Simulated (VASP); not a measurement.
Computed with PBE GGA, VASP's PBE PAW potentials (set 64) (plane waves; VASP).

VASP ran on this input.

File POSCAR:
```
Au
2.0772650
  0.0000000000   0.9950001357   1.0000001363
  0.9950001357   0.0000000000   1.0000001363
  0.9950001357   0.9950001357   0.0000000000
Au
1
Cart
  0.0000000000   0.0000000000   0.0000000000
```

**INCAR**
```
ISIF = 2   # forces and stress, cell fixed
NELM = 100   # most electronic steps
ALGO = Normal   # blocked Davidson
LREAL = .FALSE.
SIGMA = 0.1
LMAXMIX = 6
EDIFF = 1E-7
PREC = Accurate
ISMEAR = 1   # Methfessel-Paxton
LCHARG = .FALSE.
ENCUT = 480   # plane-wave cut-off (eV)
LASPH = .TRUE.
LWAVE = .FALSE.
SYSTEM = Au
GGA = PE
```

**KPOINTS**
```
kpoints
0
gamma
 14 14 14
0 0 0
```

POTCAR, in this order: Au (PBE.64 set). Program: vasp_std.

The run wrote:

OSZICAR:
```
       N       E                     dE             d eps       ncg     rms          rms(c)
DAV:   1     0.390188180090E+02    0.39019E+02   -0.55649E+03  4984   0.101E+03
DAV:   2    -0.314039067026E+01   -0.42159E+02   -0.39232E+02  4567   0.189E+02
DAV:   3    -0.348010320498E+01   -0.33971E+00   -0.33947E+00  5219   0.177E+01
DAV:   4    -0.348100108760E+01   -0.89788E-03   -0.89787E-03  4857   0.942E-01
DAV:   5    -0.348100702453E+01   -0.59369E-05   -0.59354E-05  5038   0.752E-02    0.830E+00
DAV:   6    -0.323593923077E+01    0.24507E+00   -0.82165E-01  4497   0.881E+00    0.536E+00
DAV:   7    -0.321900851282E+01    0.16931E-01   -0.70386E-02  4726   0.256E+00    0.264E+00
DAV:   8    -0.321706765284E+01    0.19409E-02   -0.13736E-03  4686   0.382E-01    0.225E-01
DAV:   9    -0.321705689747E+01    0.10755E-04   -0.52532E-06  4830   0.254E-02    0.193E-02
DAV:  10    -0.321706300759E+01   -0.61101E-05   -0.29834E-06  4883   0.223E-02    0.306E-03
DAV:  11    -0.321706290449E+01    0.10310E-06   -0.48591E-08  3464   0.212E-03    0.444E-04
DAV:  12    -0.321706286591E+01    0.38575E-07   -0.39645E-09  2319   0.729E-04
   1 F= -.32170629E+01 E0= -.32172763E+01  d E =0.640347E-03
```

File OUTCAR:
```
------------------------ aborting loop because EDIFF is reached ----------------------------------------
  FORCE on cell =-STRESS in cart. coord.  units (eV):
  Direction    XX          YY          ZZ          XY          YZ          ZX
  --------------------------------------------------------------------------------------
  Total        0.1688084      0.1688084      0.1461039      0.0000000      0.0000000      0.0000000
  in kB       15.2388663     15.2388663     13.1892591      0.0000000      0.0000000      0.0000000
  external PRESSURE =      14.5556639 kB  Pullay stress =       0.0000000 kB
  volume of cell :       17.75
      direct lattice vectors                 reciprocal lattice vectors
     0.000000000  2.066878957  2.077265283    -0.241910635  0.241910635  0.240701081
     2.066878957  0.000000000  2.077265283     0.241910635 -0.241910635  0.240701081
     2.066878957  2.066878957  0.000000000     0.241910635  0.241910635 -0.240701081
 POSITION                                       TOTAL-FORCE (eV/Angst)
 -----------------------------------------------------------------------------------
      0.00000      0.00000      0.00000        -0.000000     -0.000000     -0.000000
 -----------------------------------------------------------------------------------
    total drift:                                0.000000     -0.000000     -0.000000
  FREE ENERGIE OF THE ION-ELECTRON SYSTEM (eV)
  ---------------------------------------------------
  free  energy   TOTEN  =        -3.2170628659 eV

  energy  without entropy=       -3.2177032127  energy(sigma->0) =       -3.21727631
```
(Selected blocks of OUTCAR.)

The compound is Au in the fcc structure. This cell was strained or had an atom moved on purpose.
